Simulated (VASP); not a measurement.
# MoSeS: single point with PBE+D3(BJ)

The system is MoSeS, a slab with vacuum.

```xyz
3
Lattice="3.6167 0.0000 0.0000 -1.8084 3.1322 0.0000 0.0000 0.0000 32.0000" Properties=species:S:1:pos:R:3 pbc="T T T"
Mo    0.0000    0.0000   16.0000
S     0.0000    2.0881   17.5338
Se    1.8084    1.0441   14.4662
```

The cell was built by a generator and needn't be a form met in nature.

| Property | Result |
| --- | --- |
| Program | VASP 6.6.1 |
| Task | single point |
| Functional | PBE |
| Dispersion | D3(BJ) |
| Potentials or basis | VASP PAW PBE potentials, release 64 (Mo_sv, S, Se) |
| Cutoff | 520 eV |
| k mesh | 6 × 6 × 1 |
| Occupations | gaussian, width 0.1 eV |
| Spin | no spin polarisation |

- Largest force: 1.645 eV/Å
- Band gap on the k mesh: none (metal or under the smearing width)
- Dispersion energy per atom: -0.268 eV

Forces in eV/Å, atoms in the order of the input:
```
Mo   0.000  0.000  1.645
S    0.000  0.000 -1.602
Se   0.000  0.000 -0.043
```

Levels at points of the mesh, in eV from the Fermi level:
| k point | band 9 | band 10 | band 11 | band 12 | band 13 | band 14 | band 15 | band 16 | band 17 | band 18 |
| --- | --- | --- | --- | --- | --- | --- | --- | --- | --- | --- |
| (0.00, 0.00, 0.00) | -3.62 | -1.79 | -0.80 | -0.80 | -0.52 | -0.52 | 0.02 | 2.96 | 2.96 | 4.25 |
| (0.50, 0.00, 0.00) | -3.55 | -3.49 | -2.21 | -1.68 | -1.06 | 0.23 | 0.80 | 3.01 | 3.40 | 5.34 |

Run time: 100 s on 1 thread of Intel(R) Xeon(R) Platinum 8488C (Sapphire Rapids), on a shared host, peak memory 0.47 GiB.
